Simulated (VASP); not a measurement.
Given:

```xyz
6
Lattice="5.1909 0.0000 0.0000 -2.5954 4.4954 0.0000 0.0000 0.0000 2.9074" Properties=species:S:1:pos:R:3 pbc="T T T"
Ta     0.0000     2.9969     1.4537
Ta     2.5954     1.4985     1.4537
Ta     0.0000     0.0000     0.0000
N      2.0419     0.0000     0.0000
N      1.5745     2.7271     0.0000
N      4.1699     1.7683     2.9074
```

All values below come from PBE GGA with D3 dispersion (Becke-Johnson damping), VASP's PBE PAW potentials (set 64) (plane waves; VASP). Numerical set-up: 520 eV cut-off, 8×8×12 Γ-centred mesh, tetrahedra with Blöchl corrections, potentials Ta_pv N.

### Question
The job: TaN (space group P-62m), 6 atoms, PBE-D3(BJ), static run, 520 eV, 8×8×12 Γ-centred mesh. Roughly how much core time does it take on a busy server core?

### Answer
About 3 core-minutes (one run on a shared machine, a rough figure). It had 70 irreducible k-points, 28 bands, up to 1858 plane waves and 15 electronic steps.

The structure comes from a measured TaN entry (P-62m) of the Crystallography Open Database, whose conditions weren't checked. It was relaxed first.
